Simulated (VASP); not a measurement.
Consider the following.

```
CELL_PARAMETERS angstrom
      3.99991     0.00000     0.00000
      0.00000     3.99991     0.00000
      0.00000     0.00000     3.99991
ATOMIC_POSITIONS crystal
  Tl 0.00491 0.98884 0.00208
  Br 0.49509 0.51116 0.49792
```

Method: PBE GGA, VASP's PBE PAW potentials (set 64) (plane waves; VASP). Numerical set-up: 300 eV cut-off, 6×6×6 Γ-centred mesh, Gaussian smearing of 0.010 eV, potentials Tl_d Br.

Estimate the energy per atom (σ→0).

| Quantity | Value |
|---|---|
| energy per atom (σ→0) | -2770 meV/atom |

Total energies compare only between runs with the same potentials, cut-off and functional.

The structure comes from a computed database's TlBr entry; how it stands against other phases isn't given here. The cell was not relaxed at this level, atoms are displaced from their ideal sites.
